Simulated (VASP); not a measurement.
VASP input:

### INCAR
```
SYSTEM = ZnO
PREC = Accurate
ENCUT = 620
EDIFF = 1E-6
NELM = 100
ALGO = Normal
LREAL = .FALSE.
LASPH = .TRUE.
ISMEAR = 0
SIGMA = 0.05
GGA = PS
LMAXMIX = 4
LWAVE = .FALSE.
LCHARG = .FALSE.
IBRION = 2
ISIF = 3
NSW = 40
EDIFFG = -0.02
PSTRESS = 50
```

File KPOINTS:
```
kpoints
0
Gamma
  11 11 11
0 0 0
```

**POSCAR**
```
ZnO
1
    0.0000000000     2.1183886585     2.1183886585
    2.1183886585    -0.0000000000     2.1183886585
    2.1183886585     2.1183886585     0.0000000000
Zn O
1 1
Direct
  0.0000000000   0.0000000000   0.0000000000
  0.5000000000   0.5000000000   0.5000000000
```

POTCAR, in this order: Zn O (PBE.64 set). Program: vasp_std.

**Question.** Translate this PBEsol calculation to the unnamed code.

**Answer.** One equivalent input (not run):
Unnamed-code input:
```yaml
crystal:
  lattice:
    - [0.0000000, 2.1183887, 2.1183887]
    - [2.1183887, 0.0000000, 2.1183887]
    - [2.1183887, 2.1183887, 0.0000000]
  atoms:
    - { symbol: Zn, position: [0.0000000, 0.0000000, 0.0000000] }
    - { symbol: O, position: [0.5000000, 0.5000000, 0.5000000] }
kpoints:
  mp_grid: { grid: [11, 11, 11] }
hamiltonian:
  xc: pbesol
  pseudopotentials: { kind: paw }
scf:
  occupations: { method: gaussian, width: 0.05 }
  max_iter: 100
relax:
  max_steps: 40
  f_tol: 0.02
  cell: { p_target: 5 }
output: { forces: true, stress: true, eigenvalues: true }
```
What does not carry over: each code has its own PAW files, so the cut-off isn't converted (ENCUT is set for VASP's; basis.ecutwfc is left out, and the unnamed code then takes the one that its files recommend); the unnamed code stops its SCF on the density residual and VASP on the energy change (EDIFF).

The structure was generated: ZnO was put into the rock salt type (Fm-3m), which need not be its known phase. It was relaxed first under an external pressure of 5 GPa.
